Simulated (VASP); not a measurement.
Level of theory: PBE GGA, VASP's PBE PAW potentials (set 64) (plane waves; VASP).

A VASP calculation is set up with these files.

**KPOINTS**
```
Automatic mesh
0
Gamma
6 6 4
0 0 0
```

**INCAR**
```
! general
SYSTEM  = CdI2
PREC    = Accurate
ENCUT   = 480
LREAL   = .False.   ! projection in real space or not
LASPH   = .True.   ! aspherical one-centre terms

! electronic loop
EDIFF   = 1E-7   ! SCF stop (eV)
NELM    = 100   ! most electronic steps
ALGO    = Normal   ! blocked Davidson
LMAXMIX = 4

! smearing
ISMEAR  = 0   ! Gaussian
SIGMA   = 0.05   ! width (eV)

! functional
GGA     = PE   ! PBE

! ions
ISIF    = 2

! output
LWAVE   = .False.
LCHARG  = .False.
```

File POSCAR:
```
CdI2
1
    2.1543204544    -3.7313927871     0.0000000000
    2.1543204544     3.7313927871     0.0000000000
    0.0000000000     0.0000000000     7.3711172439
Cd I
1 2
Direct
  0.0000000000   1.0000000000   0.0000000000
  0.3333330000   0.6666670000   0.2318990077
  0.6666670000   0.3333330000   0.7681009923
```

POTCAR, in this order: Cd I (PBE.64 set). Program: vasp_std.

Q: What will the output report for the number of irreducible k-points (NKPTS), number of bands (NBANDS), largest plane-wave count, number of space-group operations, FFT grid (NGX, NGY, NGZ)?

A: 
```json
{
  "number of irreducible k-points (NKPTS)": "24",
  "number of bands (NBANDS)": "17",
  "largest_plane_wave_count": "2877",
  "number_of_space_group_operations": "12",
  "FFT grid (NGX, NGY, NGZ)": "32 × 32 × 54"
}
```

The compound is CdI2 in the 1T layered structure. This cell was strained or had an atom moved on purpose.
